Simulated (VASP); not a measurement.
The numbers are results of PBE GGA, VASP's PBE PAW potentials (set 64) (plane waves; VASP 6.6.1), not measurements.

Input for VASP

### POSCAR
```
K2S
1
    0.0000000000     3.7050000000     3.7050000000
    3.7050000000     0.0000000000     3.7050000000
    3.7050000000     3.7050000000     0.0000000000
K S
2 1
Direct
  0.2500000000   0.2500000000   0.2500000000
  0.7500000000   0.7500000000   0.7500000000
  0.0000000000   0.0000000000   0.0000000000
```

### INCAR
```
ISIF  =  2
NELECT  =  23.9
LWAVE  =  .FALSE.
LASPH  =  .TRUE.   # aspherical one-centre terms
ALGO  =  Normal
NELM  =  100   # most electronic steps
GGA  =  PE   # PBE
ISMEAR  =  0
EDIFF  =  1E-6   # SCF stop (eV)
PREC  =  Accurate
SYSTEM  =  K2S
ENCUT  =  400   # plane-wave cut-off (eV)
LCHARG  =  .FALSE.
LREAL  =  .FALSE.   # projection in real space or not
SIGMA  =  0.05   # width (eV)
```

### KPOINTS
```
Automatic
0
Gamma
  5 5 5
0 0 0
```

POTCAR, in this order: K_sv S (PBE.64 set). Program: vasp_std.

What VASP printed:

File OSZICAR:
```
       N       E                     dE             d eps       ncg     rms          rms(c)
DAV:   1     0.138484307291E+03    0.13848E+03   -0.94657E+03   320   0.101E+03
DAV:   2     0.157078963943E+01   -0.13691E+03   -0.13556E+03   352   0.308E+02
DAV:   3    -0.103349273356E+02   -0.11906E+02   -0.11823E+02   600   0.681E+01
DAV:   4    -0.106175865900E+02   -0.28266E+00   -0.27758E+00   432   0.966E+00
DAV:   5    -0.106263340658E+02   -0.87475E-02   -0.87473E-02   520   0.128E+00    0.504E+00
DAV:   6    -0.944496210966E+01    0.11814E+01   -0.34741E+00   392   0.813E+00    0.444E+00
DAV:   7    -0.936309661005E+01    0.81865E-01   -0.10576E+00   408   0.373E+00    0.339E+00
DAV:   8    -0.938264723346E+01   -0.19551E-01   -0.22379E-01   376   0.208E+00    0.514E-01
DAV:   9    -0.937700211294E+01    0.56451E-02   -0.66445E-02   416   0.888E-01    0.441E-01
DAV:  10    -0.938211802330E+01   -0.51159E-02   -0.72040E-03   352   0.399E-01    0.977E-02
DAV:  11    -0.938248825922E+01   -0.37024E-03   -0.21894E-03   424   0.171E-01    0.372E-02
DAV:  12    -0.938272521477E+01   -0.23696E-03   -0.83612E-04   360   0.107E-01    0.480E-02
DAV:  13    -0.938271623969E+01    0.89751E-05   -0.90624E-05   440   0.310E-02    0.128E-02
DAV:  14    -0.938271647863E+01   -0.23894E-06   -0.27434E-06   288   0.790E-03
   1 F= -.93827165E+01 E0= -.93795894E+01  d E =-.625417E-02
```

OUTCAR:
```
------------------------ aborting loop because EDIFF is reached ----------------------------------------
  FORCE on cell =-STRESS in cart. coord.  units (eV):
  Direction    XX          YY          ZZ          XY          YZ          ZX
  --------------------------------------------------------------------------------------
  Total       -0.0349547     -0.0349547     -0.0349547      0.0000000     -0.0000000      0.0000000
  in kB       -0.5505816     -0.5505816     -0.5505816      0.0000000     -0.0000000      0.0000000
  external PRESSURE =      -0.5505816 kB  Pullay stress =       0.0000000 kB
  volume of cell :      101.72
      direct lattice vectors                 reciprocal lattice vectors
     0.000000000  3.705000000  3.705000000    -0.134952767  0.134952767  0.134952767
     3.705000000  0.000000000  3.705000000     0.134952767 -0.134952767  0.134952767
     3.705000000  3.705000000  0.000000000     0.134952767  0.134952767 -0.134952767
  FREE ENERGIE OF THE ION-ELECTRON SYSTEM (eV)
  ---------------------------------------------------
  free  energy   TOTEN  =        -9.3827164786 eV

  energy  without entropy=       -9.3764623124  energy(sigma->0) =       -9.37958940
```
(Selected blocks of OUTCAR.)

The cell is charged, with a uniform compensating background.

The compound is K2S in the antifluorite structure. The cell was not relaxed at this level. The run is one of a series of settings (NELECT = 23.9 against the base run), some of them coarse on purpose.
